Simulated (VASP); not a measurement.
VASP inputs for TlF (strained zincblende)

INCAR, step 1 (ground state)

```
LASPH = .TRUE.
LCHARG = .FALSE.
LWAVE = .TRUE.
GGA = PE
ENCUT = 500
ISMEAR = 0
EDIFF = 1E-7
NELM = 120
SIGMA = 0.01
PREC = Accurate
LREAL = .FALSE.
```

INCAR, step 2 (empty bands)

```
LOPTICS = .TRUE.
PREC = Accurate
LCHARG = .FALSE.
LASPH = .TRUE.
ENCUT = 500
EDIFF = 1E-7
GGA = PE
SIGMA = 0.01
ISTART = 1
ALGO = Exact
NELM = 1
LREAL = .FALSE.
NBANDS = 242
ISMEAR = 0
LWAVE = .TRUE.
```

INCAR, step 3 (GW)

```
EDIFF = 1E-7
NELMGW = 3
PREC = Accurate
NBANDS = 242
GGA = PE
LWAVE = .FALSE.
NBANDSGW = 19
ALGO = EVGW0
LASPH = .TRUE.
ENCUTGWSOFT = 150
NOMEGA = 64
SIGMA = 0.01
LREAL = .FALSE.
ISTART = 1
ISMEAR = 0
NELM = 120
PRECFOCK = Fast
ENCUTGW = 150
ENCUT = 500
LCHARG = .FALSE.
```

KPOINTS

```
KPOINTS created by Atomic Simulation Environment
0
Gamma
4 4 4
0 0 0
```

POSCAR

```
Tl F
 1.0000000000000000
     0.0000000000000000    3.0279576802000001    3.0279576802000001
     3.0279576802000001    0.0000000000000000    3.0279576802000001
     3.0279576802000001    3.0279576802000001    0.0000000000000000
 Tl  F
   1   1
Cartesian
  0.0000000000000000  0.0000000000000000  0.0000000000000000
  1.5139788400999998  1.5139788400999998  1.5139788400999998
```

VASP ran with the GW set of PAW datasets (22 valence electrons in the cell).

**Question.** What does this run give?

**Answer.** PBE gap on the mesh 3.07 eV; G₀W₀ gap on the mesh 5.11 eV.

**Question.** How does updating the eigenvalues in G change the gap?

**Answer.** Gap on the mesh by iteration: 5.11, 5.44, 5.50 eV.

Cost: the VASP run behind this (2 atoms in its input) needed 19 min of wall time on one MPI rank of Intel Xeon Platinum 8488C. Launch command: `mpirun -np 1 vasp_std`. The host was shared with other jobs.
